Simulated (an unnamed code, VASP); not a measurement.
# Cross-check of Ta2CS2 (Ta2CS2 MXene bilayer, AB) between VASP and the unnamed code, part 2 of 2

Wanted: the spread between two codes on one cell, functional and k mesh. The cell is taken from a series of runs on this material, whose earlier steps may have relaxed, scaled, displaced or heated it; both programs get it as it stands.

VASP 6.6.1 and the unnamed code.

So far: Set-up; VASP: single point, PBE with D3(BJ); the unnamed code: single point, PBE with D3(BJ).

## 4. Differences

Known differences besides the potentials themselves: the data sets hold 84 valence electrons in the unnamed code (on its default PAW (the set named soft_2) files) and 76 in VASP; the cutoff is 420 eV in the unnamed code and 520 eV in VASP. Total energies have different zeros and are not compared.

Both answers:

```tsv
quantity	unnamed code	VASP	difference
work function, lower of the two faces (eV)	5.39	5.37	+0.02
work function, higher of the two faces (eV)	5.39	5.37	+0.02
```

Where the cell holds vacuum, a pressure given here is an average over it and none of the material.

## 5. VASP: single point, PBE, spin-orbit coupling

A single point takes one fixed geometry, so differences don't come from the geometry; what else differs is listed under the comparison.

File INCAR:

```
SYSTEM = Ta2CS2
PREC = Accurate
ENCUT = 520
EDIFF = 1E-06
NELM = 200
ISMEAR = -1
SIGMA = 0.02585
LREAL = .FALSE.
ALGO = Normal
GGA = PE
LNONCOLLINEAR = .TRUE.
MAGMOM = 0 0 0 0 0 0 0 0 0 0 0 0 0 0 0 0 0 0 0 0 0 0 0 0 0 0 0 0 0 0
NBANDS = 96
GGA_COMPAT = .FALSE.
LASPH = .TRUE.
LSORBIT = .TRUE.
LMAXMIX = 4
LORBIT = 11
LWAVE = .FALSE.
LCHARG = .FALSE.
ISIF = 2
LDIPOL = .TRUE.
IDIPOL = 3
DIPOL = 0.5 0.5 0.5
LVHAR = .TRUE.
NELMDL = -8
KPAR = 2
```

File POSCAR:

```
Ta2CS2
1.0
    3.2567761041      0.0000000000      0.0000000000
   -1.6283880520      2.8204508406      0.0000000000
    0.0000000000      0.0000000000     32.5587924589
S Ta C
4 4 2
Direct
    0.3333333333      0.6666666666      0.2764230280
    0.6666666666      0.3333333333      0.4490268938
    0.6666666666      0.3333333333      0.5509731062
    0.9999999999      1.0000000000      0.7235769720
    0.6666666666      0.3333333333      0.3264197598
    0.3333333333      0.6666666666      0.3991987817
    0.9999999999      1.0000000000      0.6008012183
    0.6666666666      0.3333333333      0.6735802402
    0.9999999999      1.0000000000      0.3627411263
    0.3333333333      0.6666666666      0.6372588737
```

File KPOINTS:

```
Automatic mesh
0
Gamma
12 12 1
0 0 0
```

The projector-augmented-wave data sets are S, Ta_pv and C (PBE family, release 64).

The run is started by

```sh
> mpirun -np 2 vasp_ncl
```

Numbers of over 12 decimals in the logs are rounded to 6 here.

The program printed:

```text
[... set-up lines as in an earlier step ...]
 entering main loop
       N       E                     dE             d eps       ncg     rms          rms(c)
DAV:   1     0.662578235458E+03    0.66258E+03   -0.38798E+04  4272   0.140E+03
DAV:   2    -0.484233408374E+02   -0.71100E+03   -0.69117E+03  4400   0.358E+02
DAV:   3    -0.101685161096E+03   -0.53262E+02   -0.52116E+02  4448   0.898E+01
DAV:   4    -0.104223466236E+03   -0.25383E+01   -0.25125E+01  4744   0.194E+01
[...]
DAV:  27    -0.941075140138E+02   -0.51267E-05   -0.97452E-08  2336   0.925E-04    0.326E-04
DAV:  28    -0.941075158489E+02   -0.18351E-05   -0.46363E-08  2200   0.589E-04    0.334E-04
DAV:  29    -0.941075162317E+02   -0.38276E-06   -0.23885E-08  2200   0.420E-04
   1 F= -.94107516E+02 E0= -.94103719E+02  d E =-.759430E-02  mag=     0.0000     0.0000     0.0000
```

Parts of OUTCAR (step 5):

```text
  Total        4.2851344      4.2851344      3.2416265      0.0000000     -0.0000000      0.0000000
  in kB       22.9562161     22.9562161     17.3659615      0.0000000     -0.0000000      0.0000000
  external PRESSURE =      21.0927979 kB  Pullay stress =       0.0000000 kB

 POSITION                                       TOTAL-FORCE (eV/Angst)
 -----------------------------------------------------------------------------------
      0.00000      1.88030      9.00000        -0.000000      0.000000     -0.177928
      1.62839      0.94015     14.61977         0.000000      0.000000      0.075845
      1.62839      0.94015     17.93902         0.000000     -0.000000     -0.075845
      3.25678      0.00000     23.55879         0.000000     -0.000000      0.177928
      1.62839      0.94015     10.62783         0.000000      0.000000     -0.081786
      0.00000      1.88030     12.99743        -0.000000      0.000000     -0.003324
      3.25678      0.00000     19.56136         0.000000     -0.000000      0.003324
      1.62839      0.94015     21.93096         0.000000     -0.000000      0.081786
      3.25678      0.00000     11.81041         0.000000     -0.000000     -0.002853
      0.00000      1.88030     20.74838        -0.000000      0.000000      0.002853
 -----------------------------------------------------------------------------------
    total drift:                                0.000000      0.000000      0.000000

  FREE ENERGIE OF THE ION-ELECTRON SYSTEM (eV)
  ---------------------------------------------------
  free  energy   TOTEN  =       -94.1075162317 eV

  energy  without entropy=      -94.0999219354  energy(sigma->0) =      -94.10371908

 magnetization (x)
# of ion       s       p       d       tot
------------------------------------------
    1        0.000   0.000   0.000   0.000
    2       -0.000   0.000   0.000  -0.000
    3       -0.000   0.000   0.000  -0.000
    4        0.000   0.000   0.000   0.000
    5        0.000   0.000   0.000   0.000
    6        0.000   0.000   0.000   0.000
    7        0.000   0.000   0.000   0.000
    8        0.000   0.000   0.000   0.000
    9        0.000  -0.000   0.000  -0.000
   10        0.000  -0.000   0.000  -0.000
--------------------------------------------------
tot          0.000  -0.000   0.000   0.000

 magnetization (y)
# of ion       s       p       d       tot
------------------------------------------
    1        0.000  -0.000   0.000  -0.000
    2        0.000  -0.000   0.000  -0.000
    3        0.000  -0.000   0.000  -0.000
    4        0.000  -0.000   0.000  -0.000
    5        0.000  -0.000   0.000   0.000
    6        0.000  -0.000   0.000   0.000
    7        0.000   0.000   0.000   0.000
    8        0.000   0.000  -0.000  -0.000
    9       -0.000   0.000   0.000  -0.000
   10       -0.000   0.000   0.000  -0.000
--------------------------------------------------
tot          0.000  -0.000  -0.000  -0.000

 magnetization (z)
# of ion       s       p       d       tot
------------------------------------------
    1       -0.000   0.000   0.000   0.000
    2       -0.000   0.000   0.000  -0.000
    3        0.000   0.000   0.000   0.000
    4       -0.000   0.000   0.000   0.000
    5        0.000  -0.000  -0.000  -0.000
    6        0.000  -0.000   0.000   0.000
    7        0.000   0.000   0.000   0.000
    8        0.000   0.000  -0.000  -0.000
    9        0.000  -0.000   0.000  -0.000
   10        0.000  -0.000   0.000  -0.000
--------------------------------------------------
tot          0.000   0.000  -0.000   0.000

[... 1 part as in an earlier step ...]

[... 2 further parts left out ...]
[key lines of the parts left out:]
E-fermi :   0.7850
```

## 6. The unnamed code: single point, PBE, spin-orbit coupling

The same cell, functional, mesh and smearing now go to the unnamed code, which takes its cutoff from its data sets.

The cell is taken from a series of runs on this material, whose earlier steps may have relaxed, scaled, displaced or heated it; both programs get it as it stands.

File input.yaml:

```yaml
crystal:
  lattice:
    - [3.2567761041, 0.0, 0.0]
    - [-1.628388052, 2.8204508406, 0.0]
    - [0.0, 0.0, 32.5587924589]
  atoms:
    - { symbol: S, position: [0.3333333333, 0.6666666667, 0.276423028] }
    - { symbol: Ta, position: [0.6666666667, 0.3333333333, 0.3264197598] }
    - { symbol: C, position: [0.0, 0.0, 0.3627411263] }
    - { symbol: Ta, position: [0.3333333333, 0.6666666667, 0.3991987817] }
    - { symbol: S, position: [0.6666666667, 0.3333333333, 0.4490268938] }
    - { symbol: S, position: [0.6666666667, 0.3333333333, 0.5509731062] }
    - { symbol: Ta, position: [0.0, 0.0, 0.6008012183] }
    - { symbol: C, position: [0.3333333333, 0.6666666667, 0.6372588737] }
    - { symbol: Ta, position: [0.6666666667, 0.3333333333, 0.6735802402] }
    - { symbol: S, position: [0.0, 0.0, 0.723576972] }
kpoints:
  mp_grid: { grid: [12, 12, 1] }
  band_path: { path: [[0, 0, 0], [0.12, 0, 0]], npoints: 24 }
hamiltonian:
  xc: pbe
  pseudopotentials: { kind: paw_fr }
magnetization:
  noncollinear: true
  spin_orbit: true
scf:
  occupations: { method: fermi_dirac, width: 0.02585 }
  convergence: { dr2_threshold: 1.0e-09 }
efield:
  axis: 3
  dipole_correction: true
  ramp_position: 0.97
  ramp_width: 0.06
  amplitude: 0
output:
  write_potential: true
  write_density: true
  volumetric_format: npy
```

The run is started by

```sh
> dft run input.yaml --threads 4 --pin off --max-ram 6144MiB --backend cpu --events-out ev --progress --plain --runs-dir out
```

The program printed:

```text
[...]
non-collinear run that drives no moment, with spin-orbit: no starting moment large enough to seed its density (crystal.atoms[].spin), no starting occupations that ask for one, no magnetisation constraint and no magnetic field, so the semilocal B_xc is pinned to zero
Crystal: 10 atoms, lattice volume = 299.071 Å³
[...]
k-point 1: bands = [... 80 lower, 3.8530, 3.8530, 3.9502, 3.9502, 4.5313, 4.5313, 4.5732, 4.5732, ... 16 higher]
  k-point 2: bands = [... 80 lower, 3.3249, 3.3249, 3.3987, 3.3987, 4.8899, 4.8899, 4.9180, 4.9180, ... 16 higher]
  k-point 18: bands = [... 80 lower, 5.1694, 5.1694, 5.2206, 5.2206, 5.3210, 5.3210, 5.3483, 5.3483, ... 16 higher]
[key lines of the parts left out:]
SCF converged after 10 iterations
Magnetization: |M| = 0.0000 μB,  M = (+0.0000, +0.0000, +0.0000) μB
Free energy (F): -43938.706279 eV
Fermi energy:    4.416203 eV
Dipole field:    D = -0.000003 V/Å  (p = -0.000005 e·Å, saw-weighted, corrected)
Work function:   Φ+ = 5.3362 eV   Φ− = 5.3361 eV
```

The job ended after 2.6 min (4 threads of Arm Neoverse V1, shared host; peak memory 3 GiB).

## 7. Differences

What differs besides the data sets and the points named for the pairs above, as far as they apply: spin-orbit coupling enters by fully relativistic files in the unnamed code and inside the spheres in VASP; the data sets hold 84 valence electrons in the unnamed code (on its fully relativistic PAW (standard-fr) files) and 76 in VASP. Total energies have different zeros and are not compared.

Compared:

```tsv
quantity	unnamed code	VASP	difference
work function, lower of the two faces (eV)	5.34	5.33	+0.01
work function, higher of the two faces (eV)	5.34	5.33	+0.01
```

Where the cell holds vacuum, a pressure given here is an average over it and none of the material.

## 8. Outcome

* difference in work function, lower of the two faces (single point, PBE with D3(BJ)): 0.022 eV
* difference in work function, higher of the two faces (single point, PBE, spin-orbit coupling): 0.011 eV

**Reading.** The difference in work function, lower of the two faces is 0.022 eV (single point, PBE with D3(BJ)). The data sets hold unlike numbers of valence electrons (84 in the unnamed code and 76 in VASP), so part of the differences may come from the potentials. Such differences can come from data sets, numerical settings and the points named under the comparisons, not from the functional's error against experiment.

[Lines on the potential files, build, host, timing and source positions are cut from VASP's logs without a mark.]

[Logs are printed without paths, hosts, clocks, repeated set-up lines and the standing remarks that a program may print on its own settings, such as how far it seeks lower states.]

[Hosts, paths, dates, database ids (printed as entryN), source tags and the programs' standing remarks are cut or masked in the printed files.]

[VASP runs that did not converge can be left out without a line of their own.]
